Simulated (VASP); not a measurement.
Computed with r2SCAN meta-GGA, VASP's PBE PAW potentials (set 64) (plane waves; VASP).

A VASP calculation is set up with these files.

**KPOINTS**
```
kpoints
0
gamma
6 6 4
0 0 0
```

INCAR:
```
ALGO  =  Normal
EDIFF  =  1E-7
ENCUT  =  480
ISIF  =  2
ISMEAR  =  0
LASPH  =  T
LCHARG  =  F
LMAXMIX  =  6
LMIXTAU  =  T
LREAL  =  F
LWAVE  =  F
METAGGA  =  R2SCAN
NELM  =  100
PREC  =  Accurate
SIGMA  =  0.05
SYSTEM  =  PtSe2
```

POSCAR:
```
PtSe2
1
    1.8617037751    -3.2245657690     0.0000000000
    1.8617037751     3.2245657690     0.0000000000
    0.0000000000     0.0000000000     5.7057429535
Pt Se
1 2
Direct
  0.0000000000   0.0000000000   0.0000000000
  0.3333330000   0.6666670000   0.2291738785
  0.6666670000   0.3333330000   0.7708261215
```

POTCAR, in this order: Pt Se (PBE.64 set). Program: vasp_std.

Unless said otherwise, spin-orbit coupling is left out, though it shifts the bands of the heavy elements here.

Task: What does the run give for the energy per atom (σ→0), band gap (on the k-mesh)?

Result: 
- energy per atom (σ→0): -27.165 eV/atom
- band gap (on the k-mesh): 0.71 eV

**OSZICAR**
```
...
DAV:  15    -0.814964025763E+02   -0.80384E-04   -0.51328E-05   748   0.770E-02    0.279E-03
DAV:  16    -0.814964024615E+02    0.11477E-06   -0.31829E-06   881   0.183E-02    0.176E-03
DAV:  17    -0.814964042218E+02   -0.17603E-05   -0.51313E-07   818   0.780E-03    0.749E-04
DAV:  18    -0.814964043611E+02   -0.13929E-06   -0.22659E-07   628   0.552E-03    0.513E-04
DAV:  19    -0.814964046214E+02   -0.26033E-06   -0.27749E-08   395   0.160E-03    0.225E-04
DAV:  20    -0.814964044317E+02    0.18975E-06   -0.10822E-08   381   0.125E-03    0.102E-04
DAV:  21    -0.814964045005E+02   -0.68823E-07   -0.24900E-09   374   0.438E-04
   1 F= -.81496405E+02 E0= -.81496405E+02  d E =-.178448E-16
```

The compound is PtSe2 in the 1T layered structure. It was relaxed first with PBE, which changed the volume by +12 %, nearly all of it by pushing the layers apart (c from 5.08 to 5.71 Å), as PBE lacks the dispersion forces that bind them. The gap belongs to this stretched cell: bulk PtSe2 at its real layer spacing is a semimetal.
